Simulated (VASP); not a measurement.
```
CELL_PARAMETERS angstrom
      0.00000     2.47420     2.47420
      2.47420     0.00000     2.47420
      2.47420     2.47420     0.00000
ATOMIC_POSITIONS crystal
  B  0.00000 0.00000 0.00000
  Bi 0.50000 0.50000 0.50000
```

Method: PBEsol GGA, VASP's PBE PAW potentials (set 64) (plane waves; VASP). Settings: 620 eV cut-off, 13×13×13 Γ-centred mesh, first-order Methfessel-Paxton smearing of 0.10 eV, potentials B Bi_d.

**Question.** The ions, cell shape and volume at an external pressure of 20.0 GPa are relaxed. The starting cell is already compressed to nearly this pressure. Predict the relaxed structure.

**Answer.** 
```
CELL_PARAMETERS angstrom
      0.00000     2.47232     2.47232
      2.47232     0.00000     2.47232
      2.47232     2.47232     0.00000
ATOMIC_POSITIONS crystal
  B  0.00000 0.00000 0.00000
  Bi 0.50000 0.50000 0.50000
```
Space group Fm-3m (225), at a tolerance of 0.03 Å.

**Question.** How do energy and volume change from the first to the last step?

**Answer.** The energy (σ→0) changes by +4.3 meV/atom and the volume by -0.2 %, in 3 ionic steps.

The structure was generated: BBi was put into the rock salt type (Fm-3m), which need not be its known phase. This run relaxes it under an external pressure of 20 GPa. Symmetry was kept, so distortions that lower it aren't found.
